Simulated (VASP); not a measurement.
```
CELL_PARAMETERS angstrom
     -1.65270     1.65270     1.65270
      1.65270    -1.65270     1.65270
      1.65270     1.65270    -1.65270
ATOMIC_POSITIONS crystal
  Nb 0.00000 0.00000 0.00000
```

All values below come from PBE GGA, VASP's PBE PAW potentials (set 64) (plane waves; VASP). Run with 480 eV cut-off, 18×18×18 Γ-centred mesh, first-order Methfessel-Paxton smearing of 0.10 eV, potentials Nb_sv.

Stress in GPa, positive for a compressed cell; the cube axes lie along x, y and z, and the ions stay on their sites.

```
strain          σxx    σyy    σzz
------------  -----  -----  -----
none           0.38   0.38   0.38
εzz = +0.5 %  -0.26  -0.26  -0.87
εzz = -0.5 %   1.03   1.03   1.67
εzz = +1.0 %  -0.88  -0.88  -2.05
εzz = -1.0 %   1.71   1.71   2.98
εzz = +1.5 %  -1.50  -1.50  -3.18
εzz = -1.5 %   2.44   2.44   4.27
εzz = +2.0 %  -2.13  -2.13  -4.26
εzz = -2.0 %   3.22   3.22   5.53
```

Q: Fit C11 and C12 to these rows, and predict the stress for εzz = +3.0 %.

A: Least squares on Δσ_i = −C11 ε_i − C12 (ε_j + ε_k) over all components shown gives C11 = 247 GPa and C12 = 132 GPa, and so σxx, σyy, σzz = -3.59, -3.59, -7.03 GPa. The run gave -3.36, -3.36, -6.35 GPa; the difference holds the non-linear terms and numerical noise.

Left out are shears, moved atoms, failed runs and, from the fit, strains over 2.5 %.

The compound is Nb in the bcc structure.
